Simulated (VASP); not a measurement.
Output of a VASP run:

### OSZICAR
```
...
       N       E                     dE             d eps       ncg     rms          rms(c)
DAV:   1    -0.726288096598E+02    0.21500E-03   -0.69793E+00   798   0.306E+01    0.540E-01
DAV:   2    -0.726526090780E+02   -0.23799E-01   -0.31623E-01   954   0.383E+00    0.377E-01
DAV:   3    -0.726534767378E+02   -0.86766E-03   -0.20218E-02  1092   0.100E+00    0.178E-01
DAV:   4    -0.726534830150E+02   -0.62772E-05   -0.18701E-03  1004   0.278E-01    0.117E-01
DAV:   5    -0.726535423233E+02   -0.59308E-04   -0.57278E-04  1156   0.189E-01    0.351E-02
DAV:   6    -0.726535693226E+02   -0.26999E-04   -0.79801E-05   868   0.685E-02    0.127E-02
DAV:   7    -0.726535764454E+02   -0.71228E-05   -0.10345E-05   516   0.285E-02
   5 F= -.72653576E+02 E0= -.72653690E+02  d E =-.537475E-01
       N       E                     dE             d eps       ncg     rms          rms(c)
DAV:   1    -0.726579069222E+02   -0.43376E-02   -0.31215E+00   798   0.187E+01    0.207E-01
DAV:   2    -0.726707860238E+02   -0.12879E-01   -0.13711E-01   925   0.237E+00    0.149E-01
DAV:   3    -0.726705822791E+02    0.20374E-03   -0.37806E-03  1132   0.423E-01    0.116E-01
DAV:   4    -0.726706013919E+02   -0.19113E-04   -0.64701E-04  1108   0.189E-01    0.803E-02
DAV:   5    -0.726705609152E+02    0.40477E-04   -0.40326E-04  1036   0.150E-01    0.249E-02
DAV:   6    -0.726705773801E+02   -0.16465E-04   -0.64132E-05   780   0.556E-02    0.154E-02
DAV:   7    -0.726705855859E+02   -0.82057E-05   -0.85283E-06   460   0.293E-02
   6 F= -.72670586E+02 E0= -.72670596E+02  d E =-.170091E-01
       N       E                     dE             d eps       ncg     rms          rms(c)
DAV:   1    -0.726628040145E+02    0.77734E-02   -0.34963E+00   799   0.199E+01    0.219E-01
DAV:   2    -0.726771339405E+02   -0.14330E-01   -0.15228E-01   907   0.251E+00    0.156E-01
DAV:   3    -0.726770001383E+02    0.13380E-03   -0.47514E-03  1140   0.455E-01    0.121E-01
DAV:   4    -0.726770268218E+02   -0.26684E-04   -0.75303E-04  1124   0.210E-01    0.844E-02
DAV:   5    -0.726769711596E+02    0.55662E-04   -0.45576E-04  1076   0.164E-01    0.273E-02
DAV:   6    -0.726769890296E+02   -0.17870E-04   -0.76110E-05   796   0.576E-02    0.170E-02
DAV:   7    -0.726769978948E+02   -0.88652E-05   -0.10021E-05   444   0.327E-02
   7 F= -.72676998E+02 E0= -.72676949E+02  d E =-.234214E-01
       N       E                     dE             d eps       ncg     rms          rms(c)
DAV:   1    -0.726748267704E+02    0.21623E-02   -0.14157E+00   798   0.136E+01    0.118E-01
DAV:   2    -0.726802515028E+02   -0.54247E-02   -0.57258E-02   914   0.150E+00    0.770E-02
DAV:   3    -0.726803079118E+02   -0.56409E-04   -0.13774E-03  1076   0.230E-01    0.609E-02
DAV:   4    -0.726803104027E+02   -0.24909E-05   -0.15320E-04  1044   0.974E-02    0.324E-02
DAV:   5    -0.726803149655E+02   -0.45629E-05   -0.71361E-05   812   0.633E-02
   8 F= -.72680315E+02 E0= -.72680015E+02  d E =-.331707E-02
       N       E                     dE             d eps       ncg     rms          rms(c)
DAV:   1    -0.726791971893E+02    0.11132E-02   -0.40377E-01   798   0.724E+00    0.662E-02
DAV:   2    -0.726807558002E+02   -0.15586E-02   -0.16500E-02   928   0.795E-01    0.383E-02
DAV:   3    -0.726807629070E+02   -0.71067E-05   -0.34445E-04  1132   0.124E-01    0.293E-02
DAV:   4    -0.726807713217E+02   -0.84147E-05   -0.52008E-05   780   0.610E-02
   9 F= -.72680771E+02 E0= -.72680297E+02  d E =-.377343E-02
```

OUTCAR:
```
------------------------ aborting loop because EDIFF is reached ----------------------------------------
  FORCE on cell =-STRESS in cart. coord.  units (eV):
  Direction    XX          YY          ZZ          XY          YZ          ZX
  --------------------------------------------------------------------------------------
  Total       -5.8752586     -5.8752579      0.0807331      0.0000000      0.0000000      0.0000000
  in kB      -13.1457007    -13.1456991      0.1806377      0.0000000      0.0000000      0.0000000
  external PRESSURE =      -8.7035874 kB  Pullay stress =       0.0000000 kB
  volume of cell :      716.07
      direct lattice vectors                 reciprocal lattice vectors
     5.808152274  0.000000000  0.000000000     0.172171795  0.099403438  0.000000000
    -2.904076137  5.030007104  0.000000000     0.000000000  0.198806876  0.000000000
     0.000000000  0.000000000 24.510221570     0.000000000  0.000000000  0.040799305
 POSITION                                       TOTAL-FORCE (eV/Angst)
 -----------------------------------------------------------------------------------
      0.00000      0.00000      8.71118        -0.000000      0.000000     -0.011043
     -0.00000      3.35334     11.11491        -0.000000      0.000000      0.016903
      2.90408      1.67667     13.39532         0.000000      0.000000     -0.016903
      0.00000      0.00000     15.79904        -0.000000      0.000000      0.011043
      1.46480      2.50764      8.55858        -0.002461      0.001421     -0.003527
      2.90408      0.01473      8.55858        -0.000000     -0.002841     -0.003527
      4.34336      2.50764      8.55858         0.002461      0.001421     -0.003527
      4.33301      0.85167     11.02010        -0.004044      0.002335     -0.007383
      2.90407      3.32667     11.02010        -0.000000     -0.004670     -0.007383
      1.47513      0.85167     11.02010         0.004044      0.002335     -0.007383
     -1.42894      4.17834     13.49012         0.004044     -0.002335      0.007383
      0.00000      1.70334     13.49012        -0.000000      0.004670      0.007383
      1.42894      4.17834     13.49012        -0.004044     -0.002335      0.007383
      1.43928      2.52237     15.95164         0.002461     -0.001421      0.003527
      0.00000      5.01527     15.95164        -0.000000      0.002841      0.003527
     -1.43928      2.52237     15.95164        -0.002461     -0.001421      0.003527
 -----------------------------------------------------------------------------------
    total drift:                                0.000000     -0.000000      0.000000
  FREE ENERGIE OF THE ION-ELECTRON SYSTEM (eV)
  ---------------------------------------------------
  free  energy   TOTEN  =       -72.6807713217 eV

  energy  without entropy=      -72.6793497885  energy(sigma->0) =      -72.68029748

 reached required accuracy - stopping structural energy minimisation
```
(Selected blocks of OUTCAR.)

File POSCAR:
```
Al3Sc(111) slab
1
    5.8081522744     0.0000000000     0.0000000000
   -2.9040761372     5.0300071040     0.0000000000
    0.0000000000     0.0000000000    24.5102215702
Sc Al
4 12
Direct
  0.0000000000   0.0000000000   0.3548870000
  0.3333330000   0.6666670000   0.4516290000
  0.6666670000   0.3333330000   0.5483710000
  0.0000000000   0.0000000000   0.6451130000
  0.5000000000   0.5000000000   0.3548870000
  0.5000000000   1.0000000000   0.3548870000
  0.0000000000   0.5000000000   0.3548870000
  0.8333330000   0.1666670000   0.4516290000
  0.8333330000   0.6666670000   0.4516290000
  0.3333330000   0.1666670000   0.4516290000
  0.1666670000   0.8333330000   0.5483710000
  0.1666670000   0.3333330000   0.5483710000
  0.6666670000   0.8333330000   0.5483710000
  0.5000000000   0.5000000000   0.6451130000
  0.5000000000   0.0000000000   0.6451130000
  1.0000000000   0.5000000000   0.6451130000
```

Question: Write an INCAR and KPOINTS that could have produced this output.

Answer: One answer among several that fit: the input of the run itself, PBE GGA, plane waves, VASP's PBE PAW potentials (set 64).

KPOINTS:
```
Automatic mesh
0
Gamma
6 6 1
0 0 0
```

### INCAR
```
NSW = 50   # most ionic steps
LMAXMIX = 4
ISIF = 2   # forces and stress, cell fixed
NELM = 100
LWAVE = .True.
DIPOL = 0.5 0.5 0.5
IDIPOL = 3
EDIFF = 1E-5   # SCF stop (eV)
LDIPOL = .True.
PREC = Normal
ISMEAR = 1   # Methfessel-Paxton
IBRION = 2
SIGMA = 0.1   # width (eV)
ALGO = Normal   # blocked Davidson
LCHARG = .False.
NELMIN = 4
SYSTEM = Al3Sc(111) slab
ENCUT = 400   # plane-wave cut-off (eV)
LREAL = .False.   # projection in real space or not
LASPH = .True.   # aspherical one-centre terms
EDIFFG = -0.03
GGA = PE
```

POTCAR, in this order: Sc_sv Al (PBE.64 set). Program: vasp_std.

The cell is a thin slab with vacuum, built from Al3Sc (L1_2): (111) face.
